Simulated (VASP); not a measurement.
Calculation: PBEsol GGA, VASP's PBE PAW potentials (set 64) (plane waves; VASP).

The input files of a VASP run:

INCAR:
```
LCHARG=.False.
LREAL=.False.
SIGMA=0.05   ! width (eV)
SYSTEM=BeO
ENCUT=600
LASPH=.True.   ! aspherical one-centre terms
NELM=100
ISMEAR=0   ! Gaussian
ALGO=Normal
EDIFF=1E-7   ! SCF stop (eV)
PREC=Accurate
LWAVE=.False.
GGA=PS
ISIF=2
```

File POSCAR:
```
BeO
1
    1.3071283804    -2.2640131621     0.0000000000
    1.3071283804     2.2640131621     0.0000000000
    0.0000000000     0.0000000000     4.3750920580
Be O
2 2
Direct
  0.6666670000   0.3333330000   0.5000633700
  0.3333330000   0.6666670000   0.0000633700
  0.6666670000   0.3333330000   0.8779366300
  0.3333330000   0.6666670000   0.3779366300
```

KPOINTS:
```
Automatic mesh
0
Gamma
10 10 6
0 0 0
```

POTCAR, in this order: Be O (PBE.64 set). Program: vasp_std.

**Question.** What will the output report for the number of irreducible k-points (NKPTS), number of bands (NBANDS), largest plane-wave count, number of space-group operations, FFT grid (NGX, NGY, NGZ)?

**Answer.** 
- number of irreducible k-points (NKPTS): 56
- number of bands (NBANDS): 12
- largest plane-wave count: 881
- number of space-group operations: 12
- FFT grid (NGX, NGY, NGZ): 24 × 24 × 36

The compound is BeO in the wurtzite structure. This cell was strained or had an atom moved on purpose.
